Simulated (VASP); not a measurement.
```
CELL_PARAMETERS angstrom
      5.51084     0.00000     0.00000
      2.75542     4.77253     0.00000
      0.00000     0.00000    20.58239
ATOMIC_POSITIONS crystal
  Os 0.83333 0.33333 0.34180
  Os 0.33333 0.33333 0.34180
  Os 0.83333 0.83333 0.34180
  Os 0.33333 0.83333 0.34180
  Os 0.00000 0.00000 0.44727
  Os 0.50000 0.00000 0.44727
  Os 0.00000 0.50000 0.44727
  Os 0.50000 0.50000 0.44727
  Os 0.83333 0.33333 0.55273
  Os 0.33333 0.33333 0.55273
  Os 0.83333 0.83333 0.55273
  Os 0.33333 0.83333 0.55273
  Os 0.00000 0.00000 0.65820
  Os 0.50000 0.00000 0.65820
  Os 0.00000 0.50000 0.65820
  Os 0.50000 0.50000 0.65820
  Si 0.00000 0.00000 0.78272
```

The numbers are results of PBE GGA, VASP's PBE PAW potentials (set 64) (plane waves; VASP 6.6.1), not measurements. Numerical set-up: PREC = Normal, EDIFF = 1E-5, 400 eV cut-off, 6×6×1 Γ-centred mesh, first-order Methfessel-Paxton smearing of 0.10 eV, potentials Os Si.

Question: The ions are relaxed. Give the cell that the relaxation ends in.

Answer: 
```
CELL_PARAMETERS angstrom
      5.51084     0.00000     0.00000
      2.75542     4.77253     0.00000
      0.00000     0.00000    20.58239
ATOMIC_POSITIONS crystal
  Os 0.83227 0.33546 0.34554
  Os 0.33333 0.33333 0.34619
  Os 0.83227 0.83227 0.34554
  Os 0.33546 0.83227 0.34554
  Os 0.00000 0.00000 0.44863
  Os 0.49984 0.00032 0.44808
  Os 0.00032 0.49984 0.44808
  Os 0.49984 0.49984 0.44808
  Os 0.83225 0.33550 0.55310
  Os 0.33333 0.33333 0.55359
  Os 0.83225 0.83225 0.55310
  Os 0.33550 0.83225 0.55310
  Os 0.00000 0.00000 0.65709
  Os 0.50081 0.99838 0.65665
  Os 0.99838 0.50081 0.65665
  Os 0.50081 0.50081 0.65665
  Si 0.00000 0.00000 0.76716
```

Question: How much energy does the relaxation gain?

Answer: The energy (σ→0) changes by -38.9 meV/atom, in 16 ionic steps.

```tsv
step	E(σ→0) (eV)	max force (eV/Å)	pressure (GPa)	volume (Å³)
1	-174.5594	2.772	-6.59	541.33
2	-175.0324	1.375	-5.27	541.33
3	-175.0511	0.814	-4.88	541.33
4	-175.1299	1.242	-4.44	541.33
5	-175.1302	1.304	-4.40	541.33
6	-175.1917	0.348	-3.99	541.33
7	-175.1937	0.454	-3.90	541.33
8	-175.2148	0.306	-3.32	541.33
9	-175.2156	0.336	-3.43	541.33
10	-175.2194	0.216	-3.36	541.33
11	-175.2197	0.135	-3.38	541.33
12	-175.2205	0.049	-3.42	541.33
13	-175.2205	0.047	-3.42	541.33
14	-175.2210	0.031	-3.41	541.33
15	-175.2210	0.032	-3.42	541.33
16	-175.2210	0.015	-3.40	541.33
```

The cell is a thin slab with vacuum, built from Os (hcp): (001) face, Si adsorbed on top of an Os atom. Symmetry holds the Si above that atom during the relaxation, so this need not be the most stable site.
